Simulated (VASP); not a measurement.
Computed with PBEsol GGA, VASP's PBE PAW potentials (set 64) (plane waves; VASP).

A VASP calculation is set up with these files.

### INCAR
```
# general
SYSTEM   =  SrTe(100) slab
PREC     =  Normal
ENCUT    =  400
LREAL    =  .FALSE.
LASPH    =  .TRUE.

# electronic loop
EDIFF    =  1E-6
NELM     =  100
NELMIN   =  4
ALGO     =  Normal
LMAXMIX  =  4

# smearing
ISMEAR   =  0
SIGMA    =  0.05

# functional
GGA      =  PS

# output
LWAVE    =  .FALSE.
LCHARG   =  .FALSE.
LORBIT   =  11
LVHAR    =  .TRUE.

# other
LDIPOL   =  .TRUE.
IDIPOL   =  3
DIPOL    =  0.5 0.5 0.5
```

### POSCAR
```
SrTe(100) slab
1
    4.6778830217     0.0000000000     0.0000000000
    0.0000000000     4.6778830217     0.0000000000
    0.0000000000     0.0000000000    28.1308846574
Sr Te
4 4
Direct
  0.0000000000   0.5000000000   0.3269805638
  0.5000000000   0.0000000000   0.4399083388
  1.0000000000   0.5000000000   0.5600916612
  0.5000000000   0.0000000000   0.6730194362
  0.0000000000   0.5000000000   0.4421356577
  0.5000000000   1.0000000000   0.3213447683
  0.0000000000   0.5000000000   0.6786552317
  0.5000000000   1.0000000000   0.5578643423
```

**KPOINTS**
```
Automatic mesh
0
gamma
  4 4 1
```

POTCAR, in this order: Sr_sv Te (PBE.64 set). Program: vasp_std. Read from the step before: WAVECAR.

The run wrote:

### OSZICAR
```
       N       E                     dE             d eps       ncg     rms          rms(c)
DAV:   1    -0.344091914567E+02   -0.34409E+02   -0.31993E-06   378   0.314E-03    0.100E-03
DAV:   2    -0.344091914702E+02   -0.13451E-07   -0.14642E-07   338   0.128E-03    0.424E-04
DAV:   3    -0.344091914777E+02   -0.75615E-08   -0.47219E-08   324   0.761E-04    0.301E-04
DAV:   4    -0.344091914823E+02   -0.45093E-08   -0.24790E-08   324   0.556E-04
   1 F= -.34409191E+02 E0= -.34409191E+02  d E =-.259095E-18
```

### OUTCAR
```
------------------------ aborting loop because EDIFF is reached ----------------------------------------
  FORCE on cell =-STRESS in cart. coord.  units (eV):
  Direction    XX          YY          ZZ          XY          YZ          ZX
  --------------------------------------------------------------------------------------
  Total       -1.6314532     -1.6314532     -0.2415078      0.0000000      0.0000000      0.0000000
  in kB       -4.2462258     -4.2462258     -0.6285786      0.0000000      0.0000000      0.0000000
  external PRESSURE =      -3.0403434 kB  Pullay stress =       0.0000000 kB
  volume of cell :      615.58
      direct lattice vectors                 reciprocal lattice vectors
     4.677883022  0.000000000  0.000000000     0.213771912  0.000000000  0.000000000
     0.000000000  4.677883022  0.000000000     0.000000000  0.213771912  0.000000000
     0.000000000  0.000000000 28.130884657     0.000000000  0.000000000  0.035548118
 POSITION                                       TOTAL-FORCE (eV/Angst)
 -----------------------------------------------------------------------------------
      0.00000      2.33894      9.19825         0.000000     -0.000000      0.008643
      2.33894      0.00000     12.37501         0.000000     -0.000000     -0.018583
      0.00000      2.33894     15.75587         0.000000     -0.000000      0.018583
      2.33894      0.00000     18.93263         0.000000     -0.000000     -0.008643
      0.00000      2.33894     12.43767         0.000000     -0.000000      0.017074
      2.33894      0.00000      9.03971         0.000000     -0.000000      0.011025
      0.00000      2.33894     19.09117        -0.000000     -0.000000     -0.011025
      2.33894      0.00000     15.69322         0.000000      0.000000     -0.017074
 -----------------------------------------------------------------------------------
    total drift:                                0.000000      0.000000      0.000000
  FREE ENERGIE OF THE ION-ELECTRON SYSTEM (eV)
  ---------------------------------------------------
  free  energy   TOTEN  =       -34.4091914823 eV

  energy  without entropy=      -34.4091914823  energy(sigma->0) =      -34.40919148

 total charge

# of ion       s       p       d       tot
------------------------------------------
    1        2.009   5.731   0.189   7.929
    2        2.009   5.738   0.197   7.945
    3        2.009   5.738   0.197   7.945
    4        2.009   5.731   0.189   7.929
    5        1.339   2.151   0.004   3.494
    6        1.340   2.124   0.003   3.467
    7        1.340   2.124   0.003   3.467
    8        1.339   2.151   0.004   3.494
--------------------------------------------------
tot         13.395  31.487   0.788  45.669
```
(Selected blocks of OUTCAR.)

The cell is a thin slab with vacuum, built from SrTe (rock salt): (100) face.
